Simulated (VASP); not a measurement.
OSZICAR of a VASP run on ZrCu (space group Pm-3m):

### OSZICAR
```
       N       E                     dE             d eps       ncg     rms          rms(c)
DAV:   1     0.163760107359E+03    0.16376E+03   -0.10397E+04  1735   0.165E+03
DAV:   2    -0.299073618661E+01   -0.16675E+03   -0.16350E+03  1892   0.372E+02
DAV:   3    -0.132906518886E+02   -0.10300E+02   -0.10147E+02  2983   0.889E+01
DAV:   4    -0.135947815252E+02   -0.30413E+00   -0.30340E+00  2013   0.122E+01
DAV:   5    -0.136143703118E+02   -0.19589E-01   -0.19584E-01  2799   0.292E+00    0.155E+01
DAV:   6    -0.139811801193E+02   -0.36681E+00   -0.30439E+01  1695   0.135E+02    0.853E+00
DAV:   7    -0.121098037090E+02    0.18714E+01   -0.72524E+00  1876   0.587E+01    0.312E+00
DAV:   8    -0.121623813769E+02   -0.52578E-01   -0.11057E+00  2925   0.157E+01    0.238E+00
DAV:   9    -0.120884295419E+02    0.73952E-01   -0.49483E-01  2447   0.164E+01    0.581E-01
DAV:  10    -0.120891276406E+02   -0.69810E-03   -0.32101E-02  2555   0.330E+00    0.308E-01
DAV:  11    -0.120884776868E+02    0.64995E-03   -0.27177E-03  2403   0.655E-01    0.103E-01
DAV:  12    -0.120883536918E+02    0.12400E-03   -0.28627E-04  2878   0.243E-01    0.610E-02
DAV:  13    -0.120882981691E+02    0.55523E-04   -0.13651E-04  2537   0.265E-01    0.211E-02
DAV:  14    -0.120882911725E+02    0.69966E-05   -0.37941E-05  2580   0.124E-01    0.280E-03
DAV:  15    -0.120882913056E+02   -0.13309E-06   -0.18561E-06  1384   0.110E-02
   1 F= -.12088291E+02 E0= -.12088787E+02  d E =0.148811E-02
```

Q: Which electronic solver shows in the log?

A: It is blocked Davidson (ALGO = Normal, or the opening steps of other solvers). The INCAR had ALGO = Normal.

Q: Can the final energy be trusted as converged?

A: Self-consistency was reached. It stopped with EDIFF = 1E-6, NELM = 100 (PBE GGA + U (Dudarev), plane waves, VASP's PBE PAW potentials (set 64)).

The structure comes from a computed database's ZrCu entry (Pm-3m); how it stands against other phases isn't given here. The cell was not relaxed at this level. The run is one of a series of settings (LDAU = .TRUE., LDAUJ = 0 0, LDAUL = -1 2, LDAUTYPE = 2, LDAUU = 0 1.0 against the base run), some of them coarse on purpose. The electron count is odd and the run is not spin-polarised, which forces a metal.
